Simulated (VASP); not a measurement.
**Li2CaP2: single point with PBE**

Crystal: Li2CaP2.

```xyz
10
Lattice="1.8979 3.1678 -0.0241 -1.8565 3.1439 -0.0027 -0.0925 -0.0670 16.2556" Properties=species:S:1:pos:R:3 pbc="T T T"
Ca   -1.9128    3.1248    8.0849
Ca    1.7267    3.1223   -0.0169
Li   -0.1393    4.4715    5.3514
Li   -0.3330    2.0100   13.1952
Li    0.0370    3.8824    3.0950
Li   -0.0914    1.9582   10.6311
P     0.0372    2.3008    6.2484
P    -0.1723    4.0202   14.3595
P    -0.0316    1.9889    2.0991
P    -0.0835    4.2132    9.8046
```

The cell was built by a generator and needn't be a form met in nature.

```json
{
  "Program": "VASP 6.6.1",
  "Task": "single point",
  "Functional": "PBE",
  "Potentials or basis": "VASP PAW PBE potentials, release 64 (Ca_sv, Li_sv, P)",
  "Cutoff": "520 eV",
  "k mesh": "5 × 5 × 1",
  "Occupations": "methfessel-paxton, width 0.15 eV",
  "Spin": "no spin polarisation",
  "Dipole correction": "no",
  "Further INCAR settings": "ALGO = Normal; EDIFF = 1e-06; NBANDS = 37"
}
```

* Largest force: 1.533 eV/Å
* Band gap on the k mesh: none (metal or under the smearing width)

Forces on the atoms (eV/Å):
```
Ca   0.123  0.533 -0.330
Ca   0.306 -0.161  0.581
Li   0.952 -0.065 -0.267
Li   0.129 -0.328  0.108
Li   0.082  0.848  0.241
Li  -0.020  0.415  0.350
P   -1.300  0.065 -0.078
P   -0.452  0.347 -0.055
P   -0.076 -1.080 -1.085
P    0.256 -0.574  0.536
```

Levels at points of the mesh, in eV from the Fermi level:
| k point | band 25 | band 26 | band 27 | band 28 | band 29 | band 30 |
| --- | --- | --- | --- | --- | --- | --- |
| (0.00, 0.00, 0.00) | 1.09 | 1.27 | 1.48 | 1.51 | 1.69 | 3.76 |

It took 2.1 min on 1 thread of Intel(R) Xeon(R) Platinum 8559C (Emerald Rapids), on a shared host, peak memory 0.33 GiB.

Caveat: the k mesh is coarse (spacing up to 0.39 Å⁻¹), so the values aren't converged; forces of over 1 eV/Å show positions far from the minimum, so gaps and moduli don't describe the material at rest.
